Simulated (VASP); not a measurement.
Here is the system:

```xyz
3
Lattice="0.0000 2.3118 2.3118 2.3118 0.0000 2.3118 2.3118 2.3118 0.0000" Properties=species:S:1:pos:R:3 pbc="T T T"
Li     1.1559     1.1559     1.1559
Li     3.4677     3.4677     3.6677
O      2.3118     2.3118     0.0000
```

Method: PBE GGA, VASP's PBE PAW potentials (set 64) (plane waves; VASP). Run with 600 eV cut-off, 10×10×10 Γ-centred mesh, Gaussian smearing of 0.050 eV, potentials Li_sv O.

Q: Give the force on each atom (eV/Å).

A: 
```csv
atom,Fx,Fy,Fz
Li1,0.000,0.000,0.474
Li2,0.000,0.000,-0.977
O3,0.000,0.000,0.503
```

Q: Give the stress tensor in GPa (positive for a compressed cell).

A: 
```
0.61  0.45  0.00
0.45  0.61  0.00
0.00  0.00  1.96
```
The pressure is its mean diagonal, 1.06 GPa.

The compound is Li2O in the antifluorite structure. This cell was strained or had an atom moved on purpose.
